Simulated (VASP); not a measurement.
Method: LDA (Ceperley-Alder, Perdew-Zunger), VASP's LDA PAW potentials (set 64) (plane waves; VASP). Each cell was relaxed at this level, without spin-orbit coupling.

Q: Which of these comes out without a gap?
(A) MgF2, P4_2/mnm (136)
(B) Ti4AlN3, P6_3/mmc (194)
(C) BaTe, Fm-3m (225)
(D) HfS2, P-3m1 (164)

A: B, Ti4AlN3, P6_3/mmc (194). The others have gaps of 0.63 eV (HfS2, P-3m1 (164)), 1.29 eV (BaTe, Fm-3m (225)), 7.16 eV (MgF2, P4_2/mnm (136)).
